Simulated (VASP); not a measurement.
Here is a VASP 6.6.1 calculation.

The input INCAR:

```
ALGO     = Fast           # electronic algorithm
EDIFF    = 1E-4           # SCF threshold, eV
EDIFFG   = -0.08          # ionic threshold
ENCUT    = 520            # plane-wave cutoff, eV
GGA      = PE             # functional
IBRION   = 2              # ionic algorithm
ISIF     = 3              # what is computed and relaxed
ISMEAR   = 0              # smearing method
LASPH    = T              # aspherical terms in the spheres
LCHARG   = F              # write CHGCAR
LREAL    = F              # projectors in reciprocal space
LWAVE    = F              # write WAVECAR
NELM     = 60             # most SCF steps
NSW      = 24             # ionic steps
PREC     = Normal         # precision mode
SIGMA    = 0.15           # smearing width, eV
```

File KPOINTS:

```
k-points
0
Gamma
  3 3 2
```

Contents of POSCAR:

```
Be3CdSe4
1.0
    4.5940385000      0.0000000000      0.0000000000
    0.0000000000      4.5940385000      0.0000000000
    0.0000000000      0.0000000000      8.6715142300
Be Cd Se
3 1 4
Direct
    0.0000000000      0.0000000000      0.5000000000
    0.5000000000      0.5000000000      0.1472300000
    0.5000000000      0.5000000000      0.8527700000
    0.0000000000      0.0000000000      0.0000000000
    0.0000000000      0.5000000000      0.3187899900
    0.5000000000      0.0000000000      0.3187899900
    0.0000000000      0.5000000000      0.6812100100
    0.5000000000      0.0000000000      0.6812100100
```

Potentials or basis: VASP PAW PBE potentials, release 64 (Be, Cd, Se).

Launch:

```sh
$ cat potpaw_PBE.64/Be/POTCAR potpaw_PBE.64/Cd/POTCAR potpaw_PBE.64/Se/POTCAR > POTCAR
$ mpirun -np 4 vasp_std > vasp.out
```

Question: Estimate the space group after relaxing (to 0.05 Å).

Answer: P4/mmm (No. 123).

Question: Predict the relaxed cell.

Answer: a = 4.361 Å, b = 4.361 Å, c = 7.620 Å, α = 90.00°, β = 90.00°, γ = 90.00°.

Question: Predict the band gap on the k mesh.

Answer: None (metal or under the smearing width).

Final structure:
```
CELL_PARAMETERS angstrom
4.36102 0.00000 0.00000
0.00000 4.36102 0.00000
0.00000 0.00000 7.62038
ATOMIC_POSITIONS crystal
Be 0.00000 0.00000 0.50000
Be 0.50000 0.50000 0.15869
Be 0.50000 0.50000 0.84131
Cd 0.00000 0.00000 0.00000
Se 0.00000 0.50000 0.28611
Se 0.50000 0.00000 0.28611
Se 0.00000 0.50000 0.71389
Se 0.50000 0.00000 0.71389
```

Caveat: the k mesh is coarse (spacing up to 0.46 Å⁻¹), so the values aren't converged.

Cost: the PBE cell relaxation behind this (8 atoms in its input) took 32 s (wall time) on 4 MPI ranks of Intel Xeon 6975P-C (Granite Rapids). The host was shared with other jobs.
